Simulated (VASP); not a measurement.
Given:

```yaml
crystal:
  lattice:
    - [3.74774, 0.00000, 0.00000]
    - [0.00000, 3.74774, 0.00000]
    - [0.00000, 0.00000, 3.74774]
  atoms:
    - { symbol: Cu, position: [0.00000, 0.50000, 0.50000] }
    - { symbol: Cu, position: [0.50000, 0.00000, 0.50000] }
    - { symbol: Cu, position: [0.50000, 0.50000, 0.00000] }
    - { symbol: Au, position: [0.00000, 0.00000, 0.00000] }
```

Level of theory: PW91 GGA, VASP's PBE PAW potentials (set 64) (plane waves; VASP). Settings: 520 eV cut-off, 8×8×8 Γ-centred mesh, first-order Methfessel-Paxton smearing of 0.10 eV, potentials Cu Au.

Q: Give the stress tensor in GPa (positive for a compressed cell).

A: 
```
5.26  0.00  0.00
0.00  5.26  0.00
0.00  0.00  5.26
```
The pressure is its mean diagonal, 5.26 GPa.

The compound is Cu3Au in the L1_2 structure. This cell is one point of a volume scan, at 0.97 of the reference volume.
